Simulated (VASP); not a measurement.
OSZICAR of a VASP run on SnO (space group P4/nmm):

**OSZICAR**
```
       N       E                     dE             d eps       ncg     rms          rms(c)
DAV:   1     0.364776954924E+03    0.36478E+03   -0.17923E+04  1480   0.214E+03
DAV:   2     0.225084369272E+02   -0.34227E+03   -0.33661E+03  1576   0.513E+02
DAV:   3    -0.248090981546E+02   -0.47318E+02   -0.46353E+02  1736   0.179E+02
DAV:   4    -0.264748756287E+02   -0.16658E+01   -0.16644E+01  1624   0.384E+01
DAV:   5    -0.265248284867E+02   -0.49953E-01   -0.49947E-01  1936   0.643E+00    0.115E+01
DAV:   6    -0.228132370249E+02    0.37116E+01   -0.26448E+01  2448   0.531E+01    0.490E+00
DAV:   7    -0.227754142699E+02    0.37823E-01   -0.24825E+00  1616   0.968E+00    0.260E+00
DAV:   8    -0.227767593744E+02   -0.13451E-02   -0.64572E-01  2072   0.548E+00    0.109E+00
DAV:   9    -0.227511618289E+02    0.25598E-01   -0.19196E-01  2208   0.379E+00    0.275E-01
DAV:  10    -0.227541582754E+02   -0.29964E-02   -0.24194E-02  2000   0.126E+00    0.253E-01
DAV:  11    -0.227526974414E+02    0.14608E-02   -0.90863E-03  2224   0.806E-01    0.300E-02
DAV:  12    -0.227527946554E+02   -0.97214E-04   -0.83464E-04  1536   0.179E-01    0.477E-02
DAV:  13    -0.227527844099E+02    0.10246E-04   -0.74216E-05  2176   0.919E-02    0.136E-02
DAV:  14    -0.227527826904E+02    0.17195E-05   -0.10705E-05  1704   0.213E-02    0.400E-03
DAV:  15    -0.227527828262E+02   -0.13572E-06   -0.76167E-07  1080   0.104E-02
   1 F= -.22752783E+02 E0= -.22752783E+02  d E =-.386833E-12
```

Q: Which electronic solver shows in the log?

A: It is blocked Davidson (ALGO = Normal, or the opening steps of other solvers). The INCAR had ALGO = Normal.

Q: Can the final energy be trusted as converged?

A: The calculation finished and met its thresholds. It stopped with EDIFF = 1E-6, NELM = 100 (PBE GGA, plane waves, VASP's PBE PAW potentials (set 64)).

The structure comes from a computed database's SnO entry; how it stands against other phases isn't given here. The cell was not relaxed at this level.
